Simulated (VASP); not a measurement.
Output of a VASP run:

### OSZICAR
```
...
DAV:   7    -0.334791177371E+02   -0.87965E-05   -0.55708E-05   920   0.794E-02    0.749E-03
DAV:   8    -0.334791219848E+02   -0.42477E-05   -0.89847E-06   936   0.321E-02    0.333E-03
DAV:   9    -0.334791215466E+02    0.43817E-06   -0.10456E-06   496   0.110E-02
   7 F= -.33479122E+02 E0= -.33479121E+02  d E =-.281692E-03
       N       E                     dE             d eps       ncg     rms          rms(c)
DAV:   1    -0.334904505678E+02   -0.11329E-01   -0.73358E-01   920   0.874E+00    0.102E+00
DAV:   2    -0.334854423628E+02    0.50082E-02   -0.21560E-01  1040   0.439E+00    0.662E-01
DAV:   3    -0.334797122856E+02    0.57301E-02   -0.45625E-02  1136   0.166E+00    0.239E-01
DAV:   4    -0.334790319140E+02    0.68037E-03   -0.53072E-03  1224   0.573E-01    0.132E-01
DAV:   5    -0.334790311876E+02    0.72638E-06   -0.32858E-04  1064   0.170E-01    0.613E-02
DAV:   6    -0.334790313742E+02   -0.18656E-06   -0.56341E-04  1328   0.201E-01    0.364E-02
DAV:   7    -0.334790700653E+02   -0.38691E-04   -0.22757E-04   920   0.160E-01    0.151E-02
DAV:   8    -0.334790904255E+02   -0.20360E-04   -0.30048E-05   952   0.589E-02    0.643E-03
DAV:   9    -0.334790885752E+02    0.18503E-05   -0.58581E-06  1048   0.239E-02    0.392E-03
DAV:  10    -0.334790901026E+02   -0.15273E-05   -0.19370E-06   736   0.157E-02    0.959E-04
DAV:  11    -0.334790901091E+02   -0.65388E-08   -0.50829E-07   448   0.838E-03
   8 F= -.33479090E+02 E0= -.33479090E+02  d E =-.250254E-03
       N       E                     dE             d eps       ncg     rms          rms(c)
DAV:   1    -0.334820535361E+02   -0.29634E-02   -0.18093E-01   928   0.433E+00    0.495E-01
DAV:   2    -0.334804974773E+02    0.15561E-02   -0.48218E-02  1032   0.208E+00    0.314E-01
DAV:   3    -0.334793109559E+02    0.11865E-02   -0.10778E-02  1128   0.802E-01    0.115E-01
DAV:   4    -0.334791336171E+02    0.17734E-03   -0.15378E-03  1272   0.316E-01    0.697E-02
DAV:   5    -0.334791428630E+02   -0.92460E-05   -0.11934E-04  1048   0.908E-02    0.311E-02
DAV:   6    -0.334791579235E+02   -0.15060E-04   -0.13313E-04  1376   0.927E-02    0.193E-02
DAV:   7    -0.334791628922E+02   -0.49688E-05   -0.54952E-05   920   0.792E-02    0.683E-03
DAV:   8    -0.334791691344E+02   -0.62422E-05   -0.13064E-05   896   0.387E-02    0.360E-03
DAV:   9    -0.334791699350E+02   -0.80055E-06   -0.11464E-06   552   0.116E-02
   9 F= -.33479170E+02 E0= -.33479170E+02  d E =-.330080E-03
       N       E                     dE             d eps       ncg     rms          rms(c)
DAV:   1    -0.334808314342E+02   -0.16623E-02   -0.46239E-02   928   0.283E+00    0.341E-01
DAV:   2    -0.334800347300E+02    0.79670E-03   -0.22661E-02  1072   0.150E+00    0.197E-01
DAV:   3    -0.334793083840E+02    0.72635E-03   -0.55644E-03  1128   0.550E-01    0.748E-02
DAV:   4    -0.334792535399E+02    0.54844E-04   -0.78192E-04  1176   0.227E-01    0.409E-02
DAV:   5    -0.334792483989E+02    0.51409E-05   -0.44372E-05  1024   0.635E-02    0.249E-02
DAV:   6    -0.334792552874E+02   -0.68885E-05   -0.29453E-05  1136   0.529E-02    0.140E-02
DAV:   7    -0.334792521337E+02    0.31538E-05   -0.15243E-05  1048   0.436E-02    0.441E-03
DAV:   8    -0.334792549688E+02   -0.28352E-05   -0.79833E-06   912   0.306E-02    0.292E-03
DAV:   9    -0.334792539082E+02    0.10606E-05   -0.21242E-06   696   0.165E-02    0.154E-03
DAV:  10    -0.334792548331E+02   -0.92493E-06   -0.23957E-07   448   0.540E-03
  10 F= -.33479255E+02 E0= -.33479255E+02  d E =-.848982E-04
```

### OUTCAR
```
------------------------ aborting loop because EDIFF is reached ----------------------------------------
  FORCE on cell =-STRESS in cart. coord.  units (eV):
  Direction    XX          YY          ZZ          XY          YZ          ZX
  --------------------------------------------------------------------------------------
  Total       -0.0296447     -0.0296447      0.0095991      0.0000000     -0.0000000      0.0000000
  in kB       -0.7834204     -0.7834206      0.2536759      0.0000000     -0.0000000      0.0000000
  external PRESSURE =      -0.4377217 kB  Pullay stress =       0.0000000 kB
  volume of cell :       60.63
      direct lattice vectors                 reciprocal lattice vectors
     1.716129885 -2.972424531  0.000000000     0.291353239 -0.168212849 -0.000000000
     1.716129885  2.972424531 -0.000000000     0.291353239  0.168212849  0.000000000
    -0.000000000 -0.000000000  5.942531962    -0.000000000  0.000000000  0.168278439
 POSITION                                       TOTAL-FORCE (eV/Angst)
 -----------------------------------------------------------------------------------
      1.71613      2.97242      5.94253         0.000000      0.000000      0.000000
      1.71613      0.99081      1.39870        -0.000000      0.000000      0.002446
      1.71613     -0.99081      4.54383        -0.000000     -0.000000     -0.002446
 -----------------------------------------------------------------------------------
    total drift:                               -0.000000      0.000000      0.000000
  FREE ENERGIE OF THE ION-ELECTRON SYSTEM (eV)
  ---------------------------------------------------
  free  energy   TOTEN  =       -33.4792548331 eV

  energy  without entropy=      -33.4792547293  energy(sigma->0) =      -33.47925478

 reached required accuracy - stopping structural energy minimisation
```
(Selected blocks of OUTCAR.)

### POSCAR
```
TiS2
1
    1.7092302276    -2.9604739706    -0.0000000000
    1.7092302276     2.9604739706     0.0000000000
   -0.0000000000     0.0000000000     5.9017824995
Ti S
1 2
Direct
  0.0000000000   0.0000000000   0.0000000000
  0.3333330000   0.6666670000   0.2386591824
  0.6666670000   0.3333330000   0.7613408176
```

### Question
Write an INCAR and KPOINTS that could have produced this output.

### Answer
Several could match; the one computed here: the input of the run itself, r2SCAN meta-GGA, plane waves, VASP's PBE PAW potentials (set 64).

**KPOINTS**
```
Automatic mesh
0
Gamma
7 7 4
0 0 0
```

**INCAR**
```
SYSTEM = TiS2
PREC = Accurate
ENCUT = 520
EDIFF = 1E-6
NELM = 100
ALGO = Normal
LREAL = .FALSE.
LASPH = .TRUE.
ISMEAR = 0
SIGMA = 0.05
METAGGA = R2SCAN
LMIXTAU = .TRUE.
LMAXMIX = 4
LWAVE = .FALSE.
LCHARG = .FALSE.
IBRION = 2
ISIF = 3
NSW = 60
EDIFFG = -0.02
```

POTCAR, in this order: Ti_sv S (PBE.64 set). Program: vasp_std.

The compound is TiS2 in the 1T layered structure. This run relaxes it. Symmetry was kept, so distortions that lower it aren't found. The start is the result of an earlier pass.
